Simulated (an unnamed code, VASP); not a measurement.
# Cross-check of Al4P (P/Al(100)) between VASP and the unnamed code

Wanted: the spread between two codes on one cell, functional and k mesh. Of the first pair: The structure shown is the start of the unnamed-code relaxation below; VASP solves that cell, so the two are compared at the walk's first step.

Program: the unnamed code. Level of theory: plane waves, with VASP 6.6.1 beside it; PBE. Results are calculated unless marked as measured.

## Step 1: The structure

The cell holds 5 atoms: 4 Al and 1 P. Cell: a = 2.864 Å, b = 2.864 Å, c = 25.275 Å, α = 90.0°, β = 90.0°, γ = 90.0°. Vacuum lies along c.

## Step 2: unnamed code: relaxation, PBE

The unnamed code runs on its default PAW (the set named soft_2) files.

The two programs are compared at the cell with which this relaxation starts, whose forces are those of its first step.

Contents of input.yaml:

```yaml
crystal:
  lattice:
    - [2.8637824638, 0.0, 0.0]
    - [0.0, 2.8637824638, 0.0]
    - [0.0, 0.0, 25.2751578101]
  atoms:
    - { symbol: Al, position: [0.5, 0.5, 0.3560808628] }
    - { symbol: Al, position: [0.0, 0.0, 0.4361990569] }
    - { symbol: Al, position: [0.5, 0.5, 0.5156973654] }
    - { symbol: Al, position: [0.0, 0.0, 0.5968663091] }
    - { symbol: P, position: [0.5, 0.5, 0.6439191372] }
kpoints:
  mp_grid: { grid: [12, 12, 1] }
hamiltonian:
  xc: pbe
scf:
  occupations: { method: fermi_dirac, width: 0.1 }
  convergence: { dr2_threshold: 1.0e-08 }
efield:
  axis: 3
  dipole_correction: true
  ramp_position: 0.97
  ramp_width: 0.06
relax:
  f_tol: 0.02
  max_steps: 60
  constraints: [{ sites: [0, 1] }]
output:
  write_potential: true
  write_density: true
  volumetric_format: npy
```

Started as:

```console
dft run input.yaml --threads 2 --pin off --max-ram 4096MiB --backend cpu --events-out ev --progress --plain --runs-dir out
```

Numbers of over 12 decimals in the logs are rounded to 6 here.

Output:

```text
Engine: dft, aarch64-unknown-linux-gnu
Pseudopotentials: kind: paw
Pseudopotential: Al, paw, valence charge 3, recommended cutoff 420 eV (normal), Al.paw
Pseudopotential: P, paw, valence charge 5, recommended cutoff 420 eV (normal), P.paw
Functional definition: PBE
  parameter kappa = 0.804
  parameter beta = 0.066725
  exchange = pbe_x(kappa = kappa, mu = beta*pi^2/3)
  correlation = pbe_c(beta = beta)
Crystal: 5 atoms, lattice volume = 207.288 Å³
Basis set: ecut = 420 eV, 4065 PW (Γ), exchange–correlation on 40×40×360 points (8 copies of the dense FFT grid, shifted against one another)
Bands: 14, of which v1, the nominal top of the filled ones, is band 9 counted from 1 (8 counted from 0)
Symmetry: 8 space group operations
Space group: P4mm (ITA 99), of the structure as read, at distance tolerance 5.9e-5 Å
k-points: 28 of 144
Non-local potential: Al, projectors of the file, l = 0: 2, l = 1: 2, l = 2: 1
Non-local potential: P, projectors of the file, l = 0: 2, l = 1: 2, l = 2: 2
PAW form: soft (Blöchl's): semilocal exchange-correlation on the pseudo side does not see the compensation charge
PAW one-centre angular grid: Al, 110 points (default); XC on 64 Gauss nodes
PAW one-centre angular grid: P, 110 points (default); XC on 64 Gauss nodes
Initial density: superposition of atomic densities (neutral atoms: chi_scale 0, normalization atom), corrected by the library's trained network
Initial wavefunctions: pseudopotential atomic-orbital guess
Functional: x = pbe(κ = 0.804, μ = 0.219515), c = pbe(β = 0.066725)
SCF iter   1: F=—  HF=-2904.271113 eV  |F-HF|=—  |Δ(HF+E_count)|=         —  Δρ=2.82e-3  dr2=2.58e-1  ethr=1.77e-3  p=-0.029 e·Å  D=-2.54e-2 V/Å  ΔV_dip=0.64 eV  dr2_dipole=7.02e-2  V_vac-E_F(+/−)=4.91/4.27 eV  ⟨swp⟩=9.7  Hψ=3500  notcnv=0
efield: sawtooth ramp at fractional position 0.9700 (set: `efield.ramp_position`, or a place that a band, a saddle search or an elastic batch's reference lends), width 0.0600; the density the first Hamiltonian is built on has a dipole p = -0.029 e·Å; the dipole correction subtracts the counter field D = -2.54e-2 V/Å, which shifts the + side's vacuum level by +0.64 eV against the − side's; the planar-averaged density in the ramp window peaks in size at 7.4e-6 e/Å³
preconditioner: auto → LDOS  [metal: Δε(μ)=0.059 eV  Ē_g=7.510 eV  σ=0.100 eV  W_gap=0.15  n_scr=14 (ndim 8)  ℏωp=10.6 eV  f_vac=0.534  D(μ)=2.71/eV (n_scr^D=12)  β→1.0]
SCF iter   2: F=—  HF=-2904.262584 eV  |F-HF|=—  |Δ(HF+E_count)|=   8.53e-3  Δρ=1.89e-3  dr2=2.08e-2  ethr=1.52e-3  p=-0.036 e·Å  D=-3.13e-2 V/Å  ΔV_dip=0.79 eV  dr2_dipole=3.17e-4  V_vac-E_F(+/−)=5.26/4.47 eV  ⟨swp⟩=1.6  Hψ=680  notcnv=0  defer=2
SCF iter   3: F=—  HF=-2904.259572 eV  |F-HF|=—  |Δ(HF+E_count)|=   3.01e-3  Δρ=5.90e-4  dr2=2.79e-3  ethr=1.23e-4  p=-0.030 e·Å  D=-2.61e-2 V/Å  ΔV_dip=0.66 eV  dr2_dipole=1.82e-4  V_vac-E_F(+/−)=5.13/4.47 eV  ⟨swp⟩=2.4  Hψ=701  notcnv=0  defer=2
SCF iter   4: F=—  HF=-2904.259231 eV  |F-HF|=—  |Δ(HF+E_count)|=   3.41e-4  Δρ=1.25e-4  dr2=1.65e-4  ethr=1.64e-5  p=-0.031 e·Å  D=-2.69e-2 V/Å  ΔV_dip=0.68 eV  dr2_dipole=1.55e-5  V_vac-E_F(+/−)=5.16/4.48 eV  ⟨swp⟩=2.1  Hψ=564  notcnv=0  defer=2
SCF iter   5: F=—  HF=-2904.259240 eV  |F-HF|=—  |Δ(HF+E_count)|=   8.89e-6  Δρ=1.87e-5  dr2=1.98e-6  ethr=9.70e-7  p=-0.031 e·Å  D=-2.71e-2 V/Å  ΔV_dip=0.69 eV  dr2_dipole=4.34e-8  V_vac-E_F(+/−)=5.16/4.47 eV  ⟨swp⟩=2.2  Hψ=592  notcnv=0  defer=2
SCF iter   6: F=—  HF=-2904.259408 eV  |F-HF|=—  |Δ(HF+E_count)|=   1.68e-4  Δρ=3.79e-6  dr2=7.68e-8  ethr=1.17e-8  p=-0.031 e·Å  D=-2.71e-2 V/Å  ΔV_dip=0.68 eV  dr2_dipole=3.01e-8  V_vac-E_F(+/−)=5.16/4.47 eV  ⟨swp⟩=2.7  Hψ=778  notcnv=0  defer=2
SCF iter   7: F=-2904.259408 eV  HF=-2904.259408 eV  |F-HF|=9.56e-9  |Δ(HF+E_count)|=   1.05e-7  Δρ=1.02e-6  dr2=6.28e-9  ethr=5.88e-11  p=-0.031 e·Å  D=-2.71e-2 V/Å  ΔV_dip=0.69 eV  dr2_dipole=2.83e-10  V_vac-E_F(+/−)=5.16/4.47 eV  ⟨swp⟩=10.5  Hψ=2808  notcnv=0
SCF 1 converged in 7 iterations: F = -2904.259408 eV  dr2 = 6.28e-9
  greatest PAW one-centre occupation: 0.833 electrons in one spin orbital (limit 2), on the P atom at site 4 (counted from 0), in its partial waves of l = 0
relax step   1: F+E_penalty+E_count = -2904.25940776 eV  Δ(F+E_penalty+E_count) = +0.000e0 eV  max|allowed force component| = 2.287e0 eV/Å  Δτ_max = 0.0000 Å  (7 SCF iters, accepted)
[...]
relax step   4: F+E_penalty+E_count = -2904.80643516 eV  Δ(F+E_penalty+E_count) = -3.567e-3 eV  max|allowed force component| = 9.971e-2 eV/Å  Δτ_max = 0.1298 Å  (7 SCF iters, accepted)
[...]
relax step   5: F+E_penalty+E_count = -2904.80828016 eV  Δ(F+E_penalty+E_count) = -1.845e-3 eV  max|allowed force component| = 1.070e-2 eV/Å  Δτ_max = 0.0501 Å  (6 SCF iters, accepted)
NSCF: frozen V_eff on 28 k-points
the band table was solved once a step of the walk had ended and its energy, with any forces and stress, was formed, with the checks that follow a solve (3680 applications of the Hamiltonian). They found nothing against the state; the energy, forces and stress were not computed again (output.eigenvalues in the input reference)
WARN: The input density's exchange-correlation potential varies sharply where the density is thin. Do not read a vacuum level from v_tot or v_xc, or from such a field of the output density. On a cell that repeats whose density bears no net charge and no dipole along the vacuum's axis use v_es (v_loc + v_h of the components); under efield.dipole_correction with no amplitude use v_es + v_field, which holds any external [...]
SCF converged after 6 iterations
Free energy (F): -2904.808280 eV
Harris-Foulkes:  -2904.808280 eV  (|F-HF|=1.06e-8)
Internal energy: -2904.752114 eV  (E = F + TS)
E sigma→0 (E₀):  -2904.780197 eV
Entropy (-TS):   -0.056166 eV (-11.233 meV/atom)
Fermi energy:    0.368036 eV
Dipole field:    D = -0.028081 V/Å  (p = -0.032168 e·Å, saw-weighted, corrected)
Work function:   Φ+ = 5.1107 eV   Φ− = 4.4010 eV
Levels:          The Fermi level and band energies are counted from a zero that moves with the ramp; work functions are not
--- Per-component energies (eV) ---
  E_band       = -72.520492
  E_kinetic    = 157.179386
  E_local      = -4884.800716  (includes V_loc(G=0)·N_el)
  E_nonlocal   = 75.240422
  E_hartree    = 2387.507085
  E_xc         = -218.104323
  E_vxc        = -173.533285  (∫ρ·V_xc dr)
  E_paw        = -2438.455030  (= ΣΔE_a)
  E_vpaw       = -22.000157  (= ΣTr[D̂ρ^β])
  E_aug_tail   = -0.000005  (compensation charges beyond the density's cutoff)
  E_efield     = 0.000452  (sawtooth field / dipole correction)
  E_vefield    = 0.377386  (∫n·V_field dr)
  E_ewald      = 2016.680616
  E_smearing   = -0.056166  (= −TS)
  E_closure    = -0.000000  (closes the sum)
  Σ components = -2904.808280   (vs F -2904.808280, Δ=0.00e0)
--- Forces (eV/Å), atoms counted from 1 ---
  atom   1  Al    -0.00000000     0.00000000    -0.01504502
  atom   2  Al     0.00000000     0.00000000     0.01447232
  atom   3  Al    -0.00000000     0.00000000    -0.00104307
  atom   4  Al     0.00000000     0.00000000    -0.00907783
  atom   5  P     -0.00000000     0.00000000     0.01069853
  max |Σ_I F_I| component: 4.93e-6 eV/Å
--- Band table (eV; the first three rows and the last of 28) ---
  k-point 0: bands = [... 5 lower, -1.8665, 1.6105, 2.4438, 2.4438, 3.9565, 4.8295, 5.4032, 5.5814, ... 1 higher]
  k-point 1: bands = [... 5 lower, -1.7562, 1.2091, 1.7210, 2.5292, 4.0751, 4.2263, 4.9493, 5.4587, ... 1 higher]
  k-point 2: bands = [... 5 lower, -1.4283, -0.8303, 1.8394, 2.1821, 2.7785, 3.3545, 4.4470, 5.3031, ... 1 higher]
  k-point 27: bands = [... 5 lower, -0.8716, -0.8241, -0.4129, -0.4129, -0.1745, 0.0640, 1.3258, 1.6511, ... 1 higher]
--- Relaxed structure (5 steps of the walk, 5 accepted, 0 SCFs on fresh bases) ---
  F+E_penalty+E_count = -2904.80828016 eV   max|allowed force component| = 1.070e-2 eV/Å
  atoms:
    - { symbol: Al, position: [0.5, 0.5, 0.356081] }
    - { symbol: Al, position: [0.0, 0.0, 0.436199] }
    - { symbol: Al, position: [0.5, 0.5, 0.516713] }
    - { symbol: Al, position: [0, 0.0, 0.597390] }
    - { symbol: P, position: [0.5, 0.5, 0.662260] }
```

Wall time 18 s (2 threads of Arm Neoverse V1, shared host); peak memory 0.41 GiB.

## Step 3: VASP: single point, PBE, start cell, pair 1

The same cell, functional, mesh and smearing now go to VASP, with its own data sets.

Lines of VASP's logs that name or quote its potential files are left out.

Contents of INCAR:

```
SYSTEM = Al4P
PREC = Accurate
ENCUT = 400
EDIFF = 1E-06
NELM = 120
ISMEAR = -1
SIGMA = 0.1
LREAL = .FALSE.
ALGO = Normal
GGA = PE
NBANDS = 14
LORBIT = 11
LWAVE = .FALSE.
LCHARG = .FALSE.
ISIF = 2
LDIPOL = .TRUE.
IDIPOL = 3
DIPOL = 0.5 0.5 0.511
LVHAR = .TRUE.
LASPH = .TRUE.
GGA_COMPAT = .FALSE.
NELMDL = -8
KPAR = 4
```

Contents of POSCAR:

```
Al4P
1.0
    2.8637824638      0.0000000000      0.0000000000
    0.0000000000      2.8637824638      0.0000000000
    0.0000000000      0.0000000000     25.2751578101
Al P
4 1
Direct
    0.4999999190      0.4999999190      0.3560808628
    0.9999999190      0.9999999190      0.4361990569
    0.4999999190      0.4999999190      0.5156973538
    0.9999999190      0.9999999190      0.5968663030
    0.4999999190      0.4999999190      0.6439191447
```

Contents of KPOINTS:

```
Automatic mesh
0
Gamma
12 12 1
0 0 0
```

Potentials, in the order of the species: Al and P (PBE family, release 64).

Started as:

```console
mpirun -np 4 vasp_std
```

Output:

```text
[banner, memory and clock lines left out]
running    4 mpi-ranks, on    1 nodes
 distrk:  each k-point on    1 cores,    4 groups
 distr:  one band on    1 cores,    1 groups

 POSCAR found type information on POSCAR AlP
 POSCAR found :  2 types and       5 ions
 LDA part: xc-table for (Slater+PW92), standard interpolation
 POSCAR, INCAR and KPOINTS ok, starting setup
 FFT: planning ... GRIDC
 FFT: planning ... GRID_SOFT
 FFT: planning ... GRID
 WAVECAR not read
 entering main loop
       N       E                     dE             d eps       ncg     rms          rms(c)
DAV:   1     0.608250138281E+02    0.60825E+02   -0.45856E+03   784   0.688E+02
DAV:   2    -0.147665397474E+02   -0.75592E+02   -0.69649E+02  1146   0.135E+02
DAV:   3    -0.195363094840E+02   -0.47698E+01   -0.46312E+01  1098   0.367E+01
DAV:   4    -0.196884847099E+02   -0.15218E+00   -0.15184E+00  1126   0.783E+00
DAV:   5    -0.196952815622E+02   -0.67969E-02   -0.67962E-02  1310   0.152E+00
DAV:   6    -0.196954515958E+02   -0.17003E-03   -0.17003E-03  1252   0.198E-01
DAV:   7    -0.196954577095E+02   -0.61137E-05   -0.61138E-05  1300   0.343E-02
DAV:   8    -0.196954580164E+02   -0.30692E-06   -0.30684E-06  1082   0.617E-03    0.621E+00
DAV:   9    -0.214293696633E+02   -0.17339E+01   -0.11763E+01   972   0.150E+01    0.481E+00
DAV:  10    -0.198129815824E+02    0.16164E+01   -0.18897E+01  1128   0.197E+01    0.406E+00
DAV:  11    -0.190151041314E+02    0.79788E+00   -0.38961E+00  1016   0.869E+00    0.130E+00
DAV:  12    -0.189400543709E+02    0.75050E-01   -0.34018E-01  1016   0.356E+00    0.677E-01
DAV:  13    -0.189321300161E+02    0.79244E-02   -0.47322E-02  1062   0.129E+00    0.302E-01
DAV:  14    -0.189310771618E+02    0.10529E-02   -0.70942E-03  1010   0.544E-01    0.169E-01
[...]
DAV:  21    -0.189304568079E+02   -0.70127E-04   -0.53949E-06   902   0.105E-02    0.312E-03
DAV:  22    -0.189304767301E+02   -0.19922E-04   -0.83173E-07   758   0.422E-03    0.125E-03
DAV:  23    -0.189304843768E+02   -0.76467E-05   -0.21591E-06   754   0.450E-03    0.119E-03
DAV:  24    -0.189304903207E+02   -0.59439E-05   -0.18596E-07   686   0.216E-03    0.665E-04
DAV:  25    -0.189304993939E+02   -0.90732E-05   -0.50209E-07   722   0.222E-03    0.597E-04
DAV:  26    -0.189305037294E+02   -0.43356E-05   -0.14552E-07   650   0.145E-03    0.664E-04
DAV:  27    -0.189305057340E+02   -0.20046E-05   -0.80361E-08   632   0.859E-04    0.308E-04
DAV:  28    -0.189305063257E+02   -0.59168E-06   -0.21894E-08   644   0.609E-04
   1 F= -.18930506E+02 E0= -.18886425E+02  d E =-.881634E-01
```

From OUTCAR (step 3):

```text
ion  position               nearest neighbor table
   1  0.500  0.500  0.356-   2 2.86   2 2.86   2 2.86   2 2.86
   2  1.000  1.000  0.436-   3 2.85   3 2.85   3 2.85   3 2.85   1 2.86   1 2.86   1 2.86   1 2.86

  LATTYP: Found a simple tetragonal cell.
 ALAT       =     2.8637824638
 C/A-ratio  =     8.8257953003

 Subroutine GETGRP returns: Found  8 space group operations
 (whereof  8 operations were pure point group operations)

The static configuration has the point symmetry C_4v.

 Found     28 irreducible k-points:

   k-points           NKPTS =     28   k-points in BZ     NKDIM =     28   number of bands    NBANDS=     14

   dimension x,y,z NGX =    20 NGY =   20 NGZ =  168
   dimension x,y,z NGXF=    40 NGYF=   40 NGZF=  336

   ENCUT  =  400.0 eV  29.40 Ry    5.42 a.u.   4.67  4.67 41.22*2*pi/ulx,y,z

   NELECT =      17.0000    total number of electrons

 k-points in reciprocal lattice and weights: Automatic mesh
   0.00000000  0.00000000  0.00000000       0.007
   0.08333333  0.00000000  0.00000000       0.028
   0.16666667  0.00000000  0.00000000       0.028
   0.25000000  0.00000000  0.00000000       0.028
   0.33333333  0.00000000  0.00000000       0.028
   0.41666667  0.00000000  0.00000000       0.028
   0.50000000  0.00000000  0.00000000       0.014
   0.08333333  0.08333333  0.00000000       0.028
   0.16666667  0.08333333  0.00000000       0.056
[...]
0.50000000  0.41666667  0.00000000       0.028
   0.50000000  0.50000000  0.00000000       0.007

 dipolmoment           0.000000      0.000000      0.030577 electrons x Angstroem

 average (electrostatic) potential at core
       1 -80.3195       2 -80.3034       3 -80.2536       4 -80.2892       5 -88.4751

 E-fermi :   0.1940

 k-point     1 :       0.0000    0.0000    0.0000
  band No.  band energies     occupation
    ...
      2     -10.1462      2.00000
      3      -8.5104      2.00000
      4      -6.3796      2.00000
      5      -3.7743      2.00000
      6      -1.5481      2.00000
      7       1.1233      0.00018
      8       1.1233      0.00018
      9       2.1035      0.00000
     10       4.0485      0.00000
     11       4.1505      0.00000
    ...

 k-point     2 :       0.0833    0.0000    0.0000
  band No.  band energies     occupation
    ...
      3      -8.3889      2.00000
      4      -6.2618      2.00000
      5      -3.6609      2.00000
      6      -1.4410      2.00000
      7      -0.1118      1.91021
      8       1.2106      0.00008
      9       2.2136      0.00000
     10       4.0449      0.00000
     11       4.2728      0.00000
     12       4.7973      0.00000
    ...

 k-point     3 :       0.1667    0.0000    0.0000
  band No.  band energies     occupation
    ...
      3      -8.0256      2.00000
      4      -5.9108      2.00000
      5      -3.3253      2.00000
      6      -2.1414      2.00000
      7      -1.1196      2.00000
      8       1.4666      0.00001
      9       1.7752      0.00000
     10       2.5763      0.00000
     11       3.3698      0.00000
     12       4.6426      0.00000
    ...

  Total        3.4220685      3.4220685      3.8668022      0.0000000      0.0000000      0.0000000
  in kB       26.4499803     26.4499803     29.8874332      0.0000000      0.0000000      0.0000000
  external PRESSURE =      27.5957979 kB  Pullay stress =       0.0000000 kB

  energy-cutoff  :      400.00
  volume of cell :      207.29
      direct lattice vectors                 reciprocal lattice vectors
     2.863782464  0.000000000  0.000000000     0.349188534  0.000000000  0.000000000
     0.000000000  2.863782464  0.000000000     0.000000000  0.349188534  0.000000000
     0.000000000  0.000000000 25.275157810     0.000000000  0.000000000  0.039564540

 POSITION                                       TOTAL-FORCE (eV/Angst)
 -----------------------------------------------------------------------------------
      1.43189      1.43189      9.00000         0.000000      0.000000     -0.073050
      2.86378      2.86378     11.02500         0.000000     -0.000000     -0.145639
      1.43189      1.43189     13.03433         0.000000      0.000000     -0.067174
      2.86378      2.86378     15.08589         0.000000      0.000000     -1.990791
      1.43189      1.43189     16.27516         0.000000      0.000000      2.276653
 -----------------------------------------------------------------------------------
    total drift:                                0.000026      0.000026     -0.000404

  FREE ENERGIE OF THE ION-ELECTRON SYSTEM (eV)
  ---------------------------------------------------
  free  energy   TOTEN  =       -18.9305063257 eV

  energy  without entropy=      -18.8423428954  energy(sigma->0) =      -18.88642461

 vacuum level on the upper side and lower side of the slab         5.345         4.671

 total charge
# of ion       s       p       d       tot
------------------------------------------
    1        0.464   0.296   0.000   0.760
    2        0.427   0.341   0.000   0.767
    3        0.436   0.333   0.000   0.769
    4        0.420   0.401   0.000   0.822
    5        1.121   1.408   0.000   2.529
--------------------------------------------------
tot          2.869   2.779   0.000   5.648

[... 3 further parts left out ...]
```

## Step 4: Side by side

Known differences besides the potentials themselves: the cutoff is 420 eV in the unnamed code and 400 eV in VASP. Total energies have different zeros and are not compared.

Forces (eV/Å; atoms numbered as in POSCAR):

| atom | unnamed code x, y, z | VASP x, y, z |
| --- | --- | --- |
| Al1 | 0.000, 0.000, -0.074 | 0.000, 0.000, -0.073 |
| Al2 | 0.000, 0.000, -0.145 | 0.000, 0.000, -0.146 |
| Al3 | 0.000, 0.000, -0.068 | 0.000, 0.000, -0.067 |
| Al4 | 0.000, 0.000, -2.000 | 0.000, 0.000, -1.991 |
| P5 | 0.000, 0.000, 2.287 | 0.000, 0.000, 2.277 |

The forces differ by 3.4 meV/Å r.m.s., which is 0.4 % of the r.m.s. force of 0.782 eV/Å (both taken over all components). Where the cell holds vacuum, a pressure given here is an average over it and none of the material.

(Continued in part 2 of 2.)

[Lines on the potential files, build, host, timing and source positions are cut from VASP's logs without a mark.]

[Logs are printed without paths, hosts, clocks, repeated set-up lines and the standing remarks that a program may print on its own settings, such as how far it seeks lower states.]

[Hosts, paths, dates, database ids (printed as entryN), source tags and the programs' standing remarks are cut or masked in the printed files.]

[VASP runs that did not converge can be left out without a line of their own.]
